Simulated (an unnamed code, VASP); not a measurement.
# Cross-check of AlGa8N9 (random wurtzite alloy of AlN and GaN) between VASP and the unnamed code, part 2 of 2

One calculation is typed for both programs; each brings its own data sets. How far apart do they land? The cell is taken from a series of runs on this material, whose earlier steps may have relaxed, scaled, displaced or heated it; both programs get it as it stands.

VASP 6.6.1 and the unnamed code.

So far: The starting structure; the unnamed code: single point, PBE.

**3. VASP: single point, PBE**

Level of this step: PBE; plane waves and PAW (Ga_d, N, Al) (VASP).

The same cell, functional and mesh now go to VASP, with its own data sets.

Lines of VASP's logs that name or quote its potential files are left out.

INCAR

```
SYSTEM = AlGa8N9
PREC = Accurate
ENCUT = 600
EDIFF = 1E-06
NELM = 120
ISMEAR = 0
SIGMA = 0.01
LREAL = Auto
ALGO = Normal
GGA = PE
NBANDS = 360
LORBIT = 11
LWAVE = .FALSE.
LCHARG = .FALSE.
ISIF = 2
LASPH = .TRUE.
GGA_COMPAT = .FALSE.
EFERMI = MIDGAP
NCORE = 2
```

POSCAR

```
AlGa8N9
1.0
    9.5412000000      0.0000000000      0.0000000000
   -4.7706000000      8.2629200000      0.0000000000
    0.0000000000      0.0000000000     10.3248000000
Ga N Al
32 36 4
Direct
    0.0017400000      0.0020900000      0.0010400000
    0.1110600000      0.2221600000      0.2481500000
    0.0014300000      0.0015900000      0.4991400000
    0.9993500000      0.3363500000      0.0004400000
    0.1087500000      0.5546400000      0.2485200000
    0.0017400000      0.3377200000      0.4965100000
    0.9963000000      0.6649900000      0.9973900000
    0.1093200000      0.8893200000      0.2537400000
    0.9940500000      0.6639400000      0.5025400000
    0.1144800000      0.8901000000      0.7490900000
    0.4466600000      0.2270100000      0.2482000000
    0.3336500000      0.9980800000      0.5020200000
    0.4452900000      0.2220100000      0.7490500000
    0.3367000000      0.3325900000      0.9994100000
    0.4439600000      0.5523500000      0.2491000000
    0.3364400000      0.3355800000      0.5021300000
    0.4506100000      0.5595400000      0.7518500000
    0.3295800000      0.6664100000      0.9988700000
    0.4416800000      0.8861800000      0.2500700000
    0.4464900000      0.8916100000      0.7488300000
    0.6703700000      0.0034000000      0.0017700000
    0.7793500000      0.2224300000      0.2483600000
    0.6678500000      0.0037600000      0.5025900000
    0.7823900000      0.2205800000      0.7534600000
    0.6657400000      0.3330400000      0.9982800000
    0.7748900000      0.5535000000      0.2491500000
    0.6650500000      0.3326400000      0.4968700000
    0.7755700000      0.5548800000      0.7488800000
    0.6655400000      0.6664900000      0.0015600000
    0.7763400000      0.8864800000      0.2494300000
    0.6667600000      0.6609600000      0.5028200000
    0.7771900000      0.8896500000      0.7487600000
    0.1109700000      0.2250700000      0.0615700000
    0.9967900000      0.0015600000      0.3100600000
    0.1095100000      0.2244300000      0.5615900000
    0.0029600000      0.0046700000      0.8102600000
    0.1048400000      0.5523100000      0.0613800000
    0.9988200000      0.3345500000      0.3119200000
    0.1102800000      0.5547800000      0.5623000000
    0.9995400000      0.3349500000      0.8104900000
    0.1108400000      0.8876000000      0.0595100000
    0.9968200000      0.6646100000      0.3105400000
    0.1114600000      0.8886800000      0.5633400000
    0.0017100000      0.6702900000      0.8083700000
    0.4471100000      0.2227200000      0.0606100000
    0.3306900000      0.9988300000      0.3129800000
    0.4448500000      0.2193800000      0.5593300000
    0.3317800000      0.0000200000      0.8132100000
    0.4457000000      0.5582400000      0.0625400000
    0.3344100000      0.3368000000      0.3140900000
    0.4497500000      0.5621200000      0.5608500000
    0.3356200000      0.3356900000      0.8082000000
    0.4443000000      0.8888200000      0.0660300000
    0.3317800000      0.6665200000      0.3106800000
    0.4409200000      0.8882400000      0.5627000000
    0.3369300000      0.6696700000      0.8104300000
    0.7806600000      0.2251400000      0.0580700000
    0.6683000000      0.9981600000      0.3130200000
    0.7753000000      0.2258000000      0.5637400000
    0.6685000000      0.0034800000      0.8113800000
    0.7768300000      0.5557100000      0.0634800000
    0.6676900000      0.3326100000      0.3099300000
    0.7794900000      0.5581700000      0.5620100000
    0.6647800000      0.3315700000      0.8126300000
    0.7816800000      0.8960800000      0.0609600000
    0.6681300000      0.6656500000      0.3109800000
    0.7800500000      0.8880900000      0.5575000000
    0.6642300000      0.6657000000      0.8112400000
    0.1106200000      0.2239500000      0.7472800000
    0.1068400000      0.5521500000      0.7499300000
    0.3371800000      0.0010400000      0.0005400000
    0.3323100000      0.6655700000      0.5002600000
```

KPOINTS

```
Automatic mesh
0
Gamma
1 1 1
0 0 0
```

PAW data sets: Ga_d, N and Al (PBE family, release 64).

Command:

```console
mpirun -np 8 vasp_gam
```

Numbers of over 12 decimals in the logs are rounded to 6 here.

The program printed:

```text
[banner, memory and clock lines left out]
running    8 mpi-ranks, on    1 nodes
[...]
LDA part: xc-table for (Slater+PW92), standard interpolation
 POSCAR, INCAR and KPOINTS ok, starting setup
[...]
entering main loop
       N       E                     dE             d eps       ncg     rms          rms(c)
DAV:   1     0.160083593996E+05    0.16008E+05   -0.23960E+05   760   0.381E+03
DAV:   2     0.388343040680E+04   -0.12125E+05   -0.11467E+05   720   0.111E+03
DAV:   3     0.188359591770E+03   -0.36951E+04   -0.34871E+04   872   0.384E+02
DAV:   4    -0.428197104052E+03   -0.61656E+03   -0.59253E+03   752   0.155E+02
[...]
DAV:  19    -0.442067948107E+03   -0.48268E-05   -0.62450E-05   936   0.336E-02    0.569E-03
DAV:  20    -0.442067948804E+03   -0.69736E-06   -0.13322E-05   664   0.238E-02    0.338E-03
DAV:  21    -0.442067949315E+03   -0.51134E-06   -0.63070E-06   744   0.146E-02
   1 F= -.44206795E+03 E0= -.44206795E+03  d E =0.000000E+00
```

From OUTCAR (step 3):

```text
 POSITION                                       TOTAL-FORCE (eV/Angst)
 -----------------------------------------------------------------------------------
      0.00663      0.01727      0.01074         0.264629     -0.032731     -0.417259
     -0.00019      1.83569      2.56210        -0.093657      0.218142      0.381354
      0.00606      0.01314      5.15352         0.027829      0.018240      0.065262
      7.93041      2.77923      0.00454         0.517894     -0.401264     -0.371296
     -1.60836      4.58295      2.56592         0.035374      0.324326      0.306697
     -1.59453      2.79055      5.12637        -0.303730     -0.535431      0.601685
      6.33350      5.49476     10.29785         0.030494      0.446480      0.157267
     -3.19955      7.34838      2.61981         0.028186     -0.194197     -0.650151
      6.31704      5.48608      5.18862         1.041518      0.603275     -0.590502
     -3.15403      7.35483      7.73420        -0.653444      0.252695      0.271508
      3.17870      1.87577      2.56262        -0.107991     -0.792301      0.493816
     -1.57802      8.24706      5.18326        -0.411067      0.001019     -0.484848
      3.18948      1.83445      7.73379        -0.105506     -0.082871     -0.044427
      1.62587      2.74816     10.31871        -0.616427      0.299973     -0.289287
[...]
-----------------------------------------------------------------------------------
    total drift:                               -0.005199      0.003144     -0.000973

  FREE ENERGIE OF THE ION-ELECTRON SYSTEM (eV)
  ---------------------------------------------------
  free  energy   TOTEN  =      -442.0679493153 eV

  energy  without entropy=     -442.0679493153  energy(sigma->0) =     -442.06794932

[... 1 further part left out ...]
```

The run ends at a pressure of 5.68 GPa, with forces up to 1.5 eV/Å.

**4. Comparison**

Known differences besides the potentials themselves: fixed occupations in the unnamed code, narrow Gaussian smearing in VASP; the cutoff is 420 eV in the unnamed code and 600 eV in VASP (PREC = Accurate, projectors in real space). Total energies have different zeros and are not compared.

Both answers:

```
              quantity  unnamed  VASP  difference
        pressure (GPa)    5.85   5.68       +0.17
gap on the k mesh (eV)   2.085  2.093      -0.008
```

Forces on 9 of the 72 atoms, those with the largest forces and the largest differences (eV/Å; atoms numbered as in POSCAR):

```
atom         unnamed x, y, z            VASP x, y, z
 Ga9    1.052, 0.609, -0.596    1.042, 0.603, -0.591
Ga24   -1.040, 0.541, -0.642   -1.030, 0.536, -0.639
Ga31   -0.409, 1.183, -0.888   -0.409, 1.176, -0.879
 N36   -0.165, 0.481, -0.271   -0.164, 0.500, -0.276
 N40    1.265, 0.511, -0.307    1.271, 0.512, -0.322
 N53   -0.517, 0.521, -1.295   -0.534, 0.531, -1.291
 N55   0.762, -0.938, -0.514   0.752, -0.950, -0.517
 N56  -1.151, -0.749, -0.220  -1.164, -0.757, -0.227
 N68     0.846, 0.602, 0.372     0.831, 0.592, 0.365
```

The forces differ by 6.1 meV/Å r.m.s., which is 1.3 % of the r.m.s. force of 0.468 eV/Å (both taken over all components). A gap on the mesh is an upper bound, since the band edges may lie between its points.

**5. Outcome**

* r.m.s. force difference (single point, PBE): 1.3 % of the r.m.s. force

The r.m.s. force difference is 1.3 % of the r.m.s. force (single point, PBE), within the 3 % picked in this series as the mark of a large difference. How closely two codes agree says nothing of how well the functional describes the real material.

[Lines on the potential files, build, host, timing and source positions are cut from VASP's logs without a mark.]

[Logs are printed without paths, hosts, clocks, repeated set-up lines and the standing remarks that a program may print on its own settings, such as how far it seeks lower states.]

[Hosts, paths, dates, database ids (printed as entryN), source tags and the programs' standing remarks are cut or masked in the printed files.]

[VASP runs that did not converge can be left out without a line of their own.]
